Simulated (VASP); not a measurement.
# Na3TeCl (P4/mmm) in VASP: single point with PBEsol

Aim: the single point of Na3TeCl with PBEsol.

Program: VASP 6.6.1. These are calculated values, not measurements. Logs are shortened: lines on timing, memory, paths and dates and some standing lists are left out, and cuts for length are marked.

**1. The cell of the first run**

It takes space group P4/mmm (No. 123, tetragonal). The conventional cell has a = 5.753 Å, b = 5.753 Å, c = 5.782 Å, α = 90.00°, β = 90.00°, γ = 90.00°. Around Cl (site symmetry 4/mmm) lie 12 Na at 4.07 to 4.08 Å. Te (site symmetry 4/mmm) has 6 Na at 2.88 to 2.89 Å as nearest neighbours. Around Na (site symmetry 4/mmm) lie 2 Te at 2.89 Å. Around Na (site symmetry mmm) lie 2 Te at 2.88 Å.

The cell was built by a generator and needn't be a form met in nature.

**2. Single point, PBEsol (strain zz of +0.005)**

INCAR

```
SYSTEM = Na3TeCl
PREC = Accurate ; ENCUT = 520
EDIFF = 1E-6 ; ISMEAR = 0
SIGMA = 0.01 ; LREAL = .FALSE.
LASPH = .TRUE. ; NELM = 80
ALGO = Normal ; ISIF = 2
LWAVE = .FALSE. ; LCHARG = .FALSE.
GGA = PS ; NBANDS = 25
```

KPOINTS

```
Automatic mesh
0
G
  4 4 4
  0 0 0
```

POSCAR

```
Na3TeCl
1.0
    5.7533331320      0.0000000000      0.0000000000
    0.0000000000      5.7533331320      0.0000000000
    0.0000000000      0.0000000000      5.7820997977
Cl Te Na
1 1 3
Direct
    0.0000000000      0.0000000000      0.0000000000
    0.5000000000      0.5000000000      0.5000000000
    0.5000000000      0.5000000000      0.0000000000
    0.5000000000      0.0000000000      0.5000000000
    0.0000000000      0.5000000000      0.5000000000
```

Potentials or basis: VASP PAW PBE potentials, release 64 (Cl, Te, Na_pv).

On the command line:

```console
cat potpaw_PBE.64/Cl/POTCAR potpaw_PBE.64/Te/POTCAR potpaw_PBE.64/Na_pv/POTCAR > POTCAR
mpirun -np 1 vasp_std > vasp.out
```

OUTCAR:

```text
SYSTEM = Na3TeCl
   PREC = Accurate
   ENCUT = 520
   EDIFF = 1E-6
   ISMEAR = 0
   LREAL = .FALSE.
   LASPH = .TRUE.
   NELM = 80
   ISIF = 2
   GGA = PS

 ion  position               nearest neighbor table
   1  0.000  0.000  0.000-
   2  0.500  0.500  0.500-   4 2.88   5 2.88   4 2.88   5 2.88   3 2.89   3 2.89
   3  0.500  0.500  0.000-   2 2.89   2 2.89
   4  0.500  0.000  0.500-   2 2.88   2 2.88
   5  0.000  0.500  0.500-   2 2.88   2 2.88

  LATTYP: Found a simple tetragonal cell.
 ALAT       =     5.7533331320
 C/A-ratio  =     1.0050000000

  Lattice vectors:

 A1 = (   5.7533331320,   0.0000000000,   0.0000000000)
 A2 = (   0.0000000000,   5.7533331320,   0.0000000000)
 A3 = (   0.0000000000,   0.0000000000,   5.7820997977)

Analysis of symmetry for initial positions (statically):
=====================================================================
 Subroutine PRICEL returns:
 Original cell was already a primitive cell.

 Routine SETGRP: Setting up the symmetry group for a
 simple tetragonal supercell.

 Subroutine GETGRP returns: Found 16 space group operations
 (whereof 16 operations were pure point group operations)
 out of a pool of 16 trial point group operations.

The static configuration has the point symmetry D_4h.

Analysis of symmetry for dynamics (positions and initial velocities):
=====================================================================
 Subroutine PRICEL returns:
 Original cell was already a primitive cell.

 Routine SETGRP: Setting up the symmetry group for a
 simple tetragonal supercell.

 Subroutine GETGRP returns: Found 16 space group operations
 (whereof 16 operations were pure point group operations)
 out of a pool of 16 trial point group operations.

The dynamic configuration has the point symmetry D_4h.

 Subroutine INISYM returns: Found 16 space group operations
 (whereof 16 operations are pure point group operations),
 and found     1 'primitive' translations

----------------------------------------------------------------------------------------

                                     Primitive cell

  volume of cell :     191.3924

  direct lattice vectors                    reciprocal lattice vectors
     5.753333132  0.000000000  0.000000000     0.173812289  0.000000000  0.000000000
     0.000000000  5.753333132  0.000000000     0.000000000  0.173812289  0.000000000
     0.000000000  0.000000000  5.782099798     0.000000000  0.000000000  0.172947551

  length of vectors
     5.753333132  5.753333132  5.782099798     0.173812289  0.173812289  0.172947551

  position of ions in fractional coordinates (direct lattice)
     0.000000000  0.000000000  0.000000000
     0.500000000  0.500000000  0.500000000
     0.500000000  0.500000000  0.000000000
     0.500000000  0.000000000  0.500000000
     0.000000000  0.500000000  0.500000000

  ion indices of the primitive-cell ions
   primitive index   ion index
                 1           1
                 2           2
                 3           3
                 4           4
                 5           5

----------------------------------------------------------------------------------------

 KPOINTS: Automatic mesh

Automatic generation of k-mesh.
 Grid dimensions read from file:
 generate k-points for:    4    4    4

 Generating k-lattice:

  Cartesian coordinates                     Fractional coordinates (reciprocal lattice)
     0.043453072  0.000000000  0.000000000     0.250000000  0.000000000  0.000000000
     0.000000000  0.043453072  0.000000000     0.000000000  0.250000000  0.000000000
     0.000000000  0.000000000  0.043236888     0.000000000  0.000000000  0.250000000

  Length of vectors
     0.043453072  0.043453072  0.043236888

  Shift w.r.t. Gamma in fractional coordinates (k-lattice)
     0.000000000  0.000000000  0.000000000

 Subroutine IBZKPT returns following result:
 ===========================================

 Found     18 irreducible k-points:

 Following reciprocal coordinates:
            Coordinates               Weight
  0.000000  0.000000  0.000000      1.000000
  0.250000  0.000000  0.000000      4.000000
  0.500000  0.000000  0.000000      2.000000
  0.250000  0.250000  0.000000      4.000000
  0.500000  0.250000  0.000000      4.000000
  0.500000  0.500000  0.000000      1.000000
[... 10 lines left out ...]
  0.500000  0.250000  0.500000      4.000000
  0.500000  0.500000  0.500000      1.000000
   k-points           NKPTS =     18   k-points in BZ     NKDIM =     18   number of bands    NBANDS=     25
   number of dos      NEDOS =    301   number of ions     NIONS =      5
   total plane-waves  NPLWV = 110592
   dimension x,y,z NGX =    48 NGY =   48 NGZ =   48
   dimension x,y,z NGXF=    96 NGYF=   96 NGZF=   96
   ions per type =               1   1   3
   NGX,Y,Z   is equivalent  to a cutoff of  13.87, 13.87, 13.80 a.u.
   NGXF,Y,Z  is equivalent  to a cutoff of  27.74, 27.74, 27.60 a.u.
 SYSTEM =  Na3TeCl
   PREC   = accura    normal or accurate (medium, high low for compatibility)
   ISTART =      0    job   : 0-new  1-cont  2-samecut
   ICHARG =      2    charge: 1-file 2-atom 10-const
   ISPIN  =      1    spin polarized calculation?
   LNONCOLLINEAR =      F non collinear calculations
   LSORBIT =      F    spin-orbit coupling
   LASPH  =      T    aspherical Exc in radial PAW
   ENCUT  =  520.0 eV  38.22 Ry    6.18 a.u.  10.70 10.70 10.75*2*pi/ulx,y,z
   NELM   =     80;   NELMIN=  2; NELMDL= -5     # of ELM steps
   EDIFF  = 0.1E-05   stopping-criterion for ELM
   LREAL  =      F    real-space projection
   EDIFFG = 0.1E-04   stopping-criterion for IOM
   NSW    =      0    number of steps for IOM
   IBRION =     -1    ionic relax: 0-MD 1-quasi-New 2-CG
   NFREE  =      0    steps in history (QN), initial steepest desc. (CG)
   ISIF   =      2    stress and relaxation
   ISYM   =      2    0-nonsym 1-usesym 2-fastsym
   POTIM  = 0.5000    time-step for ionic-motion
   TEBEG  =    0.0;   TEEND  =   0.0 temperature during run
   PSTRESS=    0.0 pullay stress
   NELECT =      34.0000    total number of electrons
   NUPDOWN=      -1.0000    fix difference up-down
   EMIN   =  10.00;   EMAX   =-10.00  energy-range for DOS
   EFERMI =   0.00;   METHOD = LEGACY
   ISMEAR =     0;   SIGMA  =   0.01  broadening in eV -4-tet -1-fermi 0-gaus
   EFERMI_NEDOS =   21; number of points for ismear=-14 and -15
   IALGO  =     38    algorithm
   IMIX   =      4    mixing-type and parameters
     AMIX     =   0.40;   BMIX     =  1.00
     AMIX_MAG =   1.60;   BMIX_MAG =  1.00
  volume/ion in A,a.u.               =      38.28       258.32
  Fermi-wavevector in a.u.,A,eV,Ry     =   0.920293  1.739102 11.523315  0.846940
  Thomas-Fermi vector in A             =   2.045583
   LORBIT       =      0    0 simple, 1 ext, 2 COOP (PROOUT), +10 PAW based schemes
   GGA     = PS    functional components
   LHFCALC =     F    Hartree Fock is set to
   AEXX    =    0.0000 exact exchange contribution
   IVDW    =     0    specifies the selected vdW correction
   LEPSILON=     F    determine dielectric tensor
   LRPA    =     F    only Hartree local field effects (RPA)
 non-spin polarized calculation
 Gauss-broadening in eV      SIGMA  =   0.01
  energy-cutoff  :      520.00
  volume of cell :      191.39
 maximum number of plane-waves:      5192
 NGX is ok and might be reduce to    48
   NGX = 21   NGY = 21   NGZ = 21

 number of electron      34.0000003 magnetization

 Free energy of the ion-electron system (eV)
  ---------------------------------------------------
  ext. energy  EPLUGINS =         0.00000000
  ---------------------------------------------------
  free energy    TOTEN  =       -14.35024574 eV

  energy without entropy =      -14.35024574  energy(sigma->0) =      -14.35024574

 E-fermi :  -1.1585     XC(G=0):  -6.4784

 val. band max:       -1.2255175454   @ k =   0.0000   0.0000   0.0000
 cond. band min:       1.3104082050   @ k =   0.0000   0.0000   0.0000
 fundamental gap:      2.5359257504
 Fermi energy:        -1.1585103490

 k-point     1 :       0.0000    0.0000    0.0000
  band No.  band energies     occupation
      1     -23.9285      2.00000
      2     -23.9285      2.00000
      3     -23.9142      2.00000
      4     -23.9134      2.00000
      5     -23.9134      2.00000
      6     -23.9119      2.00000
[... 17 lines left out ...]
     24       6.8121      0.00000
     25       6.8230      0.00000

 k-point     2 :       0.2500    0.0000    0.0000
  band No.  band energies     occupation
      1     -23.9285      2.00000
      2     -23.9284      2.00000
      3     -23.9138      2.00000
      4     -23.9133      2.00000
      5     -23.9132      2.00000
      6     -23.9121      2.00000
[... 17 lines left out ...]
     24       6.2241      0.00000
     25       6.2995      0.00000

 k-point     3 :       0.5000    0.0000    0.0000
  band No.  band energies     occupation
      1     -23.9284      2.00000
      2     -23.9283      2.00000
      3     -23.9131      2.00000
      4     -23.9131      2.00000
      5     -23.9130      2.00000
      6     -23.9125      2.00000
[... 17 lines left out ...]
     24       6.4739      0.00000
     25       6.5556      0.00000

 k-point     4 :       0.2500    0.2500    0.0000
  band No.  band energies     occupation
      1     -23.9284      2.00000
      2     -23.9284      2.00000
      3     -23.9151      2.00000
      4     -23.9134      2.00000
      5     -23.9122      2.00000
      6     -23.9112      2.00000
[... 17 lines left out ...]
     24       5.7617      0.00000
     25       6.7829      0.00000
[... 309 lines left out ...]
 k-point    16 :       0.2500    0.2500    0.5000
  band No.  band energies     occupation
      1     -23.9286      2.00000
      2     -23.9286      2.00000
      3     -23.9151      2.00000
      4     -23.9125      2.00000
      5     -23.9118      2.00000
      6     -23.9112      2.00000
[... 17 lines left out ...]
     24       7.1699      0.00000
     25       7.2679      0.00000

 k-point    17 :       0.5000    0.2500    0.5000
  band No.  band energies     occupation
      1     -23.9291      2.00000
      2     -23.9286      2.00000
      3     -23.9159      2.00000
      4     -23.9121      2.00000
      5     -23.9117      2.00000
      6     -23.9103      2.00000
[... 17 lines left out ...]
     24       6.9605      0.00000
     25       7.3091      0.00000

 k-point    18 :       0.5000    0.5000    0.5000
  band No.  band energies     occupation
      1     -23.9291      2.00000
      2     -23.9291      2.00000
      3     -23.9170      2.00000
      4     -23.9117      2.00000
      5     -23.9117      2.00000
      6     -23.9092      2.00000
[... 17 lines left out ...]
     24       6.0577      0.00000
     25       6.8763      0.00000

------------------------ aborting loop because EDIFF is reached ----------------------------------------

  FORCE on cell =-STRESS in cart. coord.  units (eV):
  Direction    XX          YY          ZZ          XY          YZ          ZX
  --------------------------------------------------------------------------------------
  -------------------------------------------------------------------------------------
  Total       -0.0333160     -0.0333160     -0.2356906      0.0000000      0.0000000      0.0000000
  in kB       -0.2788940     -0.2788940     -1.9730052      0.0000000      0.0000000      0.0000000
  external PRESSURE =      -0.8435978 kB  Pullay stress =       0.0000000 kB

 VOLUME and BASIS-vectors are now :
 -----------------------------------------------------------------------------
  energy-cutoff  :      520.00
  volume of cell :      191.39
      direct lattice vectors                 reciprocal lattice vectors
     5.753333132  0.000000000  0.000000000     0.173812289  0.000000000  0.000000000
     0.000000000  5.753333132  0.000000000     0.000000000  0.173812289  0.000000000
     0.000000000  0.000000000  5.782099798     0.000000000  0.000000000  0.172947551

 POSITION                                       TOTAL-FORCE (eV/Angst)
 -----------------------------------------------------------------------------------
      0.00000      0.00000      0.00000         0.000000      0.000000      0.000000
      2.87667      2.87667      2.89105         0.000000      0.000000      0.000000
      2.87667      2.87667      0.00000         0.000000      0.000000      0.000000
      2.87667      0.00000      2.89105         0.000000      0.000000      0.000000
      0.00000      2.87667      2.89105         0.000000      0.000000      0.000000
 -----------------------------------------------------------------------------------
    total drift:                                0.000000      0.000000     -0.000000

  FREE ENERGIE OF THE ION-ELECTRON SYSTEM (eV)
  ---------------------------------------------------
  free  energy   TOTEN  =       -14.3502457372 eV

  energy  without entropy=      -14.3502457372  energy(sigma->0) =      -14.35024574
```

It took 38 s on 1 thread of Intel Xeon 6975P-C (Granite Rapids), shared host; peak memory 0.34 GiB.

Results:

| Quantity | Value |
| --- | --- |
| Free energy | -14.3502 eV |
| Pressure | -0.1 GPa |
| Band gap on the k mesh | 2.54 eV, direct |

Caveat: the PAW data sets were made with another functional, which shifts forces and pressure a little; spin-orbit coupling is left out, which moves the levels of the heavy elements.
